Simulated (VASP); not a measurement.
A run of VASP 6.6.1:

Contents of INCAR:

```
SYSTEM = Li2Pt
PREC = Accurate
ENCUT = 520
EDIFF = 1E-6
ISMEAR = -1
SIGMA = 0.05
LREAL = .False.
LASPH = .True.
NELM = 60
ALGO = Normal
ISIF = 2
LWAVE = .False.
LCHARG = .False.
GGA = PS
NBANDS = 15
```

Contents of KPOINTS:

```
regular mesh
0
Gamma
  11 11 11
  0 0 0
```

File POSCAR:

```
Li2Pt
1.0
    0.0000000000      2.9314328445      2.9314328445
    2.9314328445      0.0000000000      2.9314328445
    2.9314328445      2.9314328445      0.0000000000
Pt Li
1 2
Direct
    0.0000000000      0.0000000000      0.0000000000
    0.2500000000      0.2500000000      0.2500000000
    0.7500000000      0.7500000000      0.7500000000
```

Potentials or basis: VASP PAW PBE potentials, release 64 (Pt, Li_sv).

Launch:

```bash
$ cat potpaw_PBE.64/Pt/POTCAR potpaw_PBE.64/Li_sv/POTCAR > POTCAR
$ mpirun -np 1 vasp_std > vasp.out
```

Hardware: 1 thread of AMD EPYC 7R13, with other jobs on the host.

Question: How long does it take, and how much memory?

Answer: Run time: 70 s on 1 thread of AMD EPYC 7R13, with other jobs on the host, peak memory 0.17 GiB. Counts: scf iterations 11, k points 56.
